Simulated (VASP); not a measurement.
Given:

```yaml
crystal:
  lattice:
    - [4.14986, 0.00000, 0.00000]
    - [0.00000, 4.14986, 0.00000]
    - [0.00000, 0.00000, 4.14986]
  atoms:
    - { symbol: Tl, position: [0.00000, 0.00000, 0.00000] }
    - { symbol: Br, position: [0.50000, 0.50000, 0.50000] }
```

Level of theory: vdW-DF2, VASP's PBE PAW potentials (set 64) (plane waves; VASP). Run with 520 eV cut-off, Gaussian smearing of 0.050 eV, potentials Tl_d Br.

Unless said otherwise, spin-orbit coupling is left out, though it shifts the bands of the heavy elements here.

### Question
Estimate the band gap (along the path) with the smallest direct gap where there is one.

### Answer

* **band gap (along the path)**: 2.11 eV
* **smallest direct gap (along the path)**: 2.11 eV

The absolute energy has meaning only against runs of the same code, potentials and settings.

The compound is TlBr in the CsCl type structure. It was relaxed first, which changed the volume by +13 %.
